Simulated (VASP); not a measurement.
# VASP 6.6.1, LDA single-point calculation, ZrS₂ (distorted 1T (CdI2) bulk)

INCAR

```
GGA = CA
EDIFF = 1E-7
NBANDS = 19
NELM = 120
LASPH = .TRUE.
ISMEAR = -1
NSW = 0
LREAL = .FALSE.
ISIF = 2
SIGMA = 0.02
IBRION = -1
PREC = Accurate
ENCUT = 520
LCHARG = .FALSE.
LWAVE = .FALSE.
```

KPOINTS

```
KPOINTS created by Atomic Simulation Environment
0
Gamma
6 6 4
0 0 0
```

POSCAR

```
Zr S
 1.0000000000000000
     3.7984000000000000    0.1356000000000000    0.0046000000000000
    -1.7818000000000001    3.1055000000000001   -0.0323000000000000
     0.0074000000000000   -0.0552000000000000    5.9535000000000000
 Zr  S
   1   2
Cartesian
  2.0178730400000000  3.1494528300000000  5.9029205999999999
  0.0794853999999999  2.1395074099999998  1.5043278199999999
  1.9530865799999999  1.0950322000000001  4.5055549299999997
```

VASP ran with the recommended LDA PAW datasets (24 valence electrons in the cell).

Command

```
mpirun -np 1 vasp_std
```

OSZICAR

```
N       E                     dE             d eps       ncg     rms          rms(c)
DAV:   1     0.160103566144E+03    0.16010E+03   -0.11778E+04  2888   0.116E+03
DAV:   2    -0.155470325391E+02   -0.17565E+03   -0.17175E+03  3646   0.275E+02
DAV:   3    -0.252019375658E+02   -0.96549E+01   -0.96037E+01  4902   0.581E+01
DAV:   4    -0.253809215337E+02   -0.17898E+00   -0.17849E+00  4001   0.748E+00
DAV:   5    -0.253865029126E+02   -0.55814E-02   -0.55799E-02  4311   0.112E+00    0.147E+01
DAV:   6    -0.231976286763E+02    0.21889E+01   -0.70946E+00  3112   0.141E+01    0.706E+00
DAV:   7    -0.231052456956E+02    0.92383E-01   -0.51076E-01  3739   0.400E+00    0.368E+00
DAV:   8    -0.230882833140E+02    0.16962E-01   -0.11450E-01  3588   0.186E+00    0.487E-01
DAV:   9    -0.230868872375E+02    0.13961E-02   -0.11247E-02  3327   0.718E-01    0.505E-01
DAV:  10    -0.230869080714E+02   -0.20834E-04   -0.17337E-03  3523   0.304E-01    0.259E-01
DAV:  11    -0.230868283481E+02    0.79723E-04   -0.15420E-04  3376   0.793E-02    0.678E-02
DAV:  12    -0.230868284496E+02   -0.10152E-06   -0.30137E-05  3739   0.293E-02    0.278E-02
DAV:  13    -0.230868277558E+02    0.69382E-06   -0.23493E-06  3319   0.833E-03    0.131E-02
DAV:  14    -0.230868277367E+02    0.19171E-07   -0.12754E-07  2605   0.225E-03
   1 F= -.23086828E+02 E0= -.23086828E+02  d E =-.117271E-08
```

From OUTCAR

```
k-points           NKPTS =     76   k-points in BZ     NKDIM =     76   number of bands    NBANDS=     19

   NELECT =      24.0000    total number of electrons

   dimension x,y,z NGX =    28 NGY =   28 NGZ =   48
   dimension x,y,z NGXF=    56 NGYF=   56 NGZF=   96

  energy-cutoff  :      520.00
  volume of cell :       71.66
      direct lattice vectors                 reciprocal lattice vectors
     3.798400000  0.135600000  0.004600000     0.257982904  0.148030241  0.001051851
    -1.781800000  3.105500000 -0.032300000    -0.011269316  0.315574076  0.002939965
     0.007400000 -0.055200000  5.953500000    -0.000260472  0.001597733  0.167983560

 k-points in reciprocal lattice and weights: KPOINTS created by Atomic Simulation Env
   0.00000000  0.00000000  0.00000000       0.007
   0.16666667 -0.00000000 -0.00000000       0.014
   0.33333333  0.00000000 -0.00000000       0.014
   0.50000000  0.00000000  0.00000000       0.007
   0.00000000  0.16666667 -0.00000000       0.014
   0.16666667  0.16666667  0.00000000       0.014
   0.33333333  0.16666667 -0.00000000       0.014
   0.50000000  0.16666667 -0.00000000       0.014
   ...

 E-fermi :   4.4658

 k-point     1 :       0.0000    0.0000    0.0000
  band No.  band energies     occupation
      1     -44.8700      2.00000
      2     -23.0547      2.00000
      3     -22.9458      2.00000
      4     -22.9033      2.00000
      5      -8.4698      2.00000
      6      -7.0500      2.00000
      7      -0.2829      2.00000
      8       1.1463      2.00000
      9       1.5439      2.00000
     10       3.7135      2.00000
     11       4.0213      2.00000
     12       4.1472      2.00000
     13       5.2342      0.00000
     14       5.6999      0.00000
     15       6.1439      0.00000
     16       8.3003      0.00000
     17       8.7825      0.00000
     18       9.3450      0.00000
     19       9.6016      0.00000

 k-point     2 :       0.1667   -0.0000   -0.0000
  band No.  band energies     occupation
      1     -44.8672      2.00000
      2     -23.0464      2.00000
      3     -22.9915      2.00000
      4     -22.9114      2.00000
      5      -8.2562      2.00000
      6      -7.0947      2.00000
      7       0.0369      2.00000
      8       0.9870      2.00000
      9       1.6606      2.00000
     10       2.3965      2.00000
     11       3.6820      2.00000
     12       3.8812      2.00000
     13       5.3290      0.00000
     14       6.2266      0.00000
     15       6.5472      0.00000
     16       8.1053      0.00000
     17       8.8100      0.00000
     18      10.2385      0.00000
     19      10.9974      0.00000

 k-point     3 :       0.3333    0.0000   -0.0000
  band No.  band energies     occupation
      1     -44.8615      2.00000
      2     -23.0873      2.00000
      3     -23.0237      2.00000
      4     -22.9277      2.00000
      5      -7.8074      2.00000
      6      -7.1609      2.00000
      7       0.3190      2.00000
      8       0.9612      2.00000
      9       1.3006      2.00000
     10       1.8317      2.00000
     11       2.9145      2.00000
     12       3.3002      2.00000
     13       5.1587      0.00000
     14       6.7569      0.00000
     15       7.0707      0.00000
     16       8.7565      0.00000
     17       9.1264      0.00000
     18      11.3172      0.00000
     19      11.7311      0.00000

 k-point     4 :       0.5000    0.0000    0.0000
  band No.  band energies     occupation
      1     -44.8586      2.00000
      2     -23.1316      2.00000
      3     -23.0150      2.00000
      4     -22.9358      2.00000
      5      -7.6009      2.00000
      6      -7.1445      2.00000
      7      -0.2169      2.00000
      8       1.4150      2.00000
      9       1.5709      2.00000
     10       1.8412      2.00000
     11       2.1015      2.00000
     12       3.2335      2.00000
     13       5.0664      0.00000
     14       6.9279      0.00000
     15       7.1581      0.00000
     16       9.2016      0.00000
     17       9.3754      0.00000
     18      10.8788      0.00000
     19      11.5693      0.00000

 k-point     5 :       0.0000    0.1667   -0.0000
  band No.  band energies     occupation
      1     -44.8654      2.00000
      2     -23.0433      2.00000
      3     -22.9783      2.00000
      4     -22.9454      2.00000
      5      -8.2079      2.00000
      6      -7.0982      2.00000
      7       0.0998      2.00000
      8       1.1503      2.00000
      9       1.4406      2.00000
     10       2.6120      2.00000
     11       3.2132      2.00000
     12       3.9316      2.00000
     13       5.4948      0.00000
     14       6.0102      0.00000
     15       6.4083      0.00000
     16       8.2266      0.00000
     17       8.6500      0.00000
     18      10.4405      0.00000
     19      11.1845      0.00000

 k-point     6 :       0.1667    0.1667    0.0000
  band No.  band energies     occupation
      1     -44.8612      2.00000
      2     -23.0517      2.00000
      3     -23.0205      2.00000
      4     -22.9619      2.00000
      5      -7.8754      2.00000
      6      -7.1468      2.00000
      7       0.6552      2.00000
      8       0.9117      2.00000
      9       1.3207      2.00000
     10       1.8100      2.00000
     11       2.5688      2.00000
     12       3.4487      2.00000
     13       5.6891      0.00000
     14       6.3209      0.00000
     15       6.9722      0.00000
     16       8.2476      0.00000
     17       8.9598      0.00000
     18      11.6846      0.00000
     19      12.5276      0.00000

 k-point     7 :       0.3333    0.1667   -0.0000
  band No.  band energies     occupation
      1     -44.8569      2.00000
      2     -23.1046      2.00000
      3     -23.0113      2.00000
      4     -22.9847      2.00000
      5      -7.5539      2.00000
      6      -7.1366      2.00000
      7       0.2224      2.00000
      8       0.9710      2.00000
      9       1.4848      2.00000
     10       1.8153      2.00000
     11       2.1915      2.00000
     12       2.7662      2.00000
     13       5.8420      0.00000
     14       6.7661      0.00000
     15       6.9417      0.00000
     16       8.5408      0.00000
     17       9.1929      0.00000
     18      11.5728      0.00000
     19      12.2691      0.00000

 k-point     8 :       0.5000    0.1667   -0.0000
  band No.  band energies     occupation
      1     -44.8568      2.00000
      2     -23.1050      2.00000
      3     -23.0110      2.00000
      4     -22.9851      2.00000
      5      -7.5552      2.00000
      6      -7.1312      2.00000
      7       0.2014      2.00000
      8       0.9933      2.00000
      9       1.4878      2.00000
     10       1.6781      2.00000
     11       2.2560      2.00000
     12       2.8262      2.00000
     13       5.8539      0.00000
     14       6.7190      0.00000
     15       7.0021      0.00000
     16       8.5694      0.00000
     17       9.2004      0.00000
     18      11.5873      0.00000
     19      12.1748      0.00000

 k-point     9 :      -0.3333    0.1667    0.0000
  band No.  band energies     occupation
      1     -44.8611      2.00000
      2     -23.0531      2.00000
      3     -23.0177      2.00000
      4     -22.9642      2.00000
      5      -7.8775      2.00000
      6      -7.1368      2.00000
      7       0.6451      2.00000
      8       0.8719      2.00000
      9       1.2793      2.00000
     10       1.8067      2.00000
     11       2.5587      2.00000
     12       3.5348      2.00000
     13       5.7411      0.00000
     14       6.2548      0.00000
     15       7.0078      0.00000
     16       8.3288      0.00000
     17       8.9607      0.00000
     18      11.6510      0.00000
     19      12.4791      0.00000

 k-point    10 :      -0.1667    0.1667    0.0000
  band No.  band energies     occupation
      1     -44.8654      2.00000
      2     -23.0438      2.00000
      3     -22.9738      2.00000
      4     -22.9498      2.00000
      5      -8.2087      2.00000
      6      -7.0935      2.00000
      7       0.0972      2.00000
      8       1.1694      2.00000
      9       1.3731      2.00000
     10       2.6054      2.00000
     11       3.2323      2.00000
     12       3.9655      2.00000
     13       5.4995      0.00000
     14       6.0006      0.00000
     15       6.4106      0.00000
     16       8.2336      0.00000
     17       8.7011      0.00000
     18      10.4303      0.00000
     19      11.1543      0.00000

 ...

  Total       -4.5778957     -2.4375977     -3.1246641     -1.6283856      0.5957334      0.2880240
  in kB     -102.3541353    -54.5006318    -69.8622942    -36.4079942     13.3196088      6.4397383
  external PRESSURE =     -75.5723538 kB  Pullay stress =       0.0000000 kB

 POSITION                                       TOTAL-FORCE (eV/Angst)
 -----------------------------------------------------------------------------------
      2.01787      3.14945      5.90292         0.107611      0.183564      0.890284
      0.07949      2.13951      1.50433         0.043938      0.094011     -1.274349
      1.95309      1.09503      4.50555        -0.151549     -0.277575      0.384064
 -----------------------------------------------------------------------------------
    total drift:                               -0.000068      0.000007      0.000136

  FREE ENERGIE OF THE ION-ELECTRON SYSTEM (eV)
  ---------------------------------------------------
  free  energy   TOTEN  =       -23.0868277367 eV

  energy  without entropy=      -23.0868277355  energy(sigma->0) =      -23.08682774
```

```
gap between bands v and c on the k mesh : 0.64 eV
least direct gap on the k mesh          : 1.09 eV
pressure                                : -7.6 GPa
largest force                           : 1.28 eV/Å
```

Band v is the last that the valence electrons fill when counted band by band, and c is the next.

The run took about 35 s on one core of a shared host (Intel Xeon 6975P-C) and held 0.22 GiB at most.
